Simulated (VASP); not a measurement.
An input for the unnamed code (written as the equivalent of a VASP run, and not itself run):

Unnamed-code input:
```yaml
crystal:
  lattice:
    - [0.0000000, 3.1800000, 3.1800000]
    - [3.1800000, 0.0000000, 3.1800000]
    - [3.1800000, 3.1800000, 0.0000000]
  atoms:
    - { symbol: Ca, position: [0.0000000, 0.0000000, 0.0000000] }
    - { symbol: Te, position: [0.5000000, 0.5000000, 0.5000000] }
kpoints:
  mp_grid: { grid: [1, 1, 1] }
hamiltonian:
  xc: pbe
  pseudopotentials: { kind: paw }
scf:
  occupations: { method: gaussian, width: 0.05 }
  max_iter: 100
output: { forces: true, stress: true, eigenvalues: true }
```

Question: Translate this input to VASP (INCAR, KPOINTS, POSCAR, choice of POTCAR).

Answer: Several could match; the one computed here: 
INCAR:
```
LCHARG  =  .FALSE.
ISMEAR  =  0   # Gaussian
NELM  =  100   # most electronic steps
SIGMA  =  0.05
LWAVE  =  .FALSE.
ALGO  =  Normal   # blocked Davidson
SYSTEM  =  CaTe
LREAL  =  .FALSE.   # projection in real space or not
ISIF  =  2
EDIFF  =  1E-6   # SCF stop (eV)
GGA  =  PE
LASPH  =  .TRUE.   # aspherical one-centre terms
ENCUT  =  400   # plane-wave cut-off (eV)
PREC  =  Accurate
LMAXMIX  =  4
```

### KPOINTS
```
kpoints
0
G
  1 1 1
0 0 0
```

### POSCAR
```
CaTe
1
    0.0000000000     3.1800000000     3.1800000000
    3.1800000000     0.0000000000     3.1800000000
    3.1800000000     3.1800000000     0.0000000000
Ca Te
1 1
Direct
  0.0000000000   0.0000000000   0.0000000000
  0.5000000000   0.5000000000   0.5000000000
```

POTCAR, in this order: Ca_sv Te (PBE.64 set). Program: vasp_std.

What does not carry over: each code has its own PAW files, so the cut-off isn't converted (ENCUT is set for VASP's; basis.ecutwfc is left out, and the unnamed code then takes the one that its files recommend); the unnamed code stops its SCF on the density residual and VASP on the energy change (EDIFF).

The compound is CaTe in the rock salt structure. The cell was not relaxed at this level. The k-mesh is coarse (spacing up to 1.71 per Å, 2π included), so the numbers may not be converged in it.
